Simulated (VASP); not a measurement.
These are PBEsol GGA, VASP's PBE PAW potentials (set 64) (plane waves; VASP) values and carry that method's errors.

The input files of a VASP run:

KPOINTS:
```
K-points
0
Gamma
6 6 4
```

File POSCAR:
```
ZrSe2
12.6617580
  0.1520821611  -0.2634140481   0.0000000000
  0.1520821611   0.2634140481   0.0000000000
  0.0000000000   0.0000000000   0.4999999979
Zr Se
1 2
Cart
  0.0000000000   0.0000000000   0.0000000000
  0.1520821611   0.0878048583   0.1288156370
  0.1520821611  -0.0878048583   0.3711843609
```

### INCAR
```
ALGO  =  Normal
EDIFF  =  1E-7
ENCUT  =  480
GGA  =  PS
ISIF  =  2
ISMEAR  =  0
LASPH  =  .TRUE.
LCHARG  =  .FALSE.
LMAXMIX  =  4
LREAL  =  .FALSE.
LWAVE  =  .FALSE.
NELM  =  100
PREC  =  Accurate
SIGMA  =  0.05
SYSTEM  =  ZrSe2
```

POTCAR, in this order: Zr_sv Se (PBE.64 set). Program: vasp_std.

Without a dispersion term in the relaxation, distances and binding between the weakly bound layers, chains or molecules are unreliable, and so is what depends on them.

### Question
Estimate the energy per atom (σ→0), pressure.

### Answer

```json
{
 "energy per atom (σ→0)": "-6.883 eV/atom",
 "pressure": "-6.17 GPa"
}
```

File OSZICAR:
```
...
DAV:   9    -0.206497299065E+02   -0.62393E-03   -0.89822E-03  1072   0.748E-01    0.220E-01
DAV:  10    -0.206498635143E+02   -0.13361E-03   -0.89923E-04  1152   0.257E-01    0.704E-02
DAV:  11    -0.206498407060E+02    0.22808E-04   -0.64661E-05   968   0.527E-02    0.213E-02
DAV:  12    -0.206498447531E+02   -0.40470E-05   -0.27489E-05   960   0.297E-02    0.663E-03
DAV:  13    -0.206498454339E+02   -0.68082E-06   -0.10310E-06  1040   0.597E-03    0.266E-03
DAV:  14    -0.206498456634E+02   -0.22951E-06   -0.62209E-07   952   0.480E-03    0.719E-04
DAV:  15    -0.206498456597E+02    0.37451E-08   -0.81657E-08   616   0.157E-03
   1 F= -.20649846E+02 E0= -.20649845E+02  d E =-.769828E-06
```

The compound is ZrSe2 in the 1T layered structure. This cell was strained or had an atom moved on purpose.
